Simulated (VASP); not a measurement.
VASP runs on HgI₂ (space group Cmc2_1) share one base input (PBEsol GGA, plane waves, VASP's PBE PAW potentials (set 64)) and change the settings named in each case.

### KPOINTS
```
Automatic mesh
0
Gamma
4 4 1
0 0 0
```

INCAR:
```
ALGO=Normal
EDIFF=1E-6
ENCUT=300
GGA=PS
ISIF=2
ISMEAR=0
LASPH=T
LCHARG=F
LMAXMIX=6
LREAL=F
LWAVE=F
NELM=100
PREC=Accurate
SIGMA=0.01
SYSTEM=HgI2
```

File POSCAR:
```
HgI2
13.9042820
  0.1773962151  -0.2662567546   0.0000000000
  0.1773962151   0.2662567546   0.0000000000
  0.0000000000   0.0000000000   1.0000000000
Hg I
2 4
Direct
  0.6565100000   0.3434900000   0.0012500000
  0.3434900000   0.6565100000   0.5012500000
  0.6026500000   0.3973500000   0.6311000000
  0.3973500000   0.6026500000   0.1311000000
  0.0849700000   0.9150300000   0.3709400000
  0.9150300000   0.0849700000   0.8709400000
```

POTCAR, in this order: Hg I (PBE.64 set). Program: vasp_std.

```csv
change,E(σ→0) (eV/atom),pressure (GPa),largest force (eV/Å),gap on the mesh (eV)
base run,-1.5999,-0.39,0.058,2.17
"GGA removed, POTCAR Hg I (LDA.64 set)",-1.8601,?,?,?
"GGA_COMPAT = .FALSE., LNONCOLLINEAR = .TRUE., LSORBIT = .TRUE., MAGMOM = 0.0 0.0 0.0 0.0 0.0 0.0 0.0 0.0 0.0 0.0 0.0 0.0 0.0 0.0 0.0 0.0 0.0 0.0, program vasp_ncl",-1.7867,-0.40,0.061,1.94
KPOINTS 6×6×2 Γ-centred mesh,-1.6054,-0.47,0.073,2.13
```

Fill in the missing entries.

- GGA removed, POTCAR Hg I (LDA.64 set), pressure (GPa): -1.54
- GGA removed, POTCAR Hg I (LDA.64 set), largest force (eV/Å): 0.101
- GGA removed, POTCAR Hg I (LDA.64 set), gap on the mesh (eV): 2.11

Energies of different potentials or functionals have different zeros. Unless said otherwise, spin-orbit coupling is left out, though it shifts the bands of the heavy elements here.

Left out are runs that ran out of time, are held back, or changed the cell or the kind of run, fixed moments of cells without a moment, rows past the twelfth, gaps on odd meshes, pressures of charged cells and columns that move by less than the noise.

The structure comes from a computed database's HgI2 entry (Cmc2_1); how it stands against other phases isn't given here. The cell was not relaxed at this level, forces remain on its atoms, its lattice was scaled by up to 2.5 %.
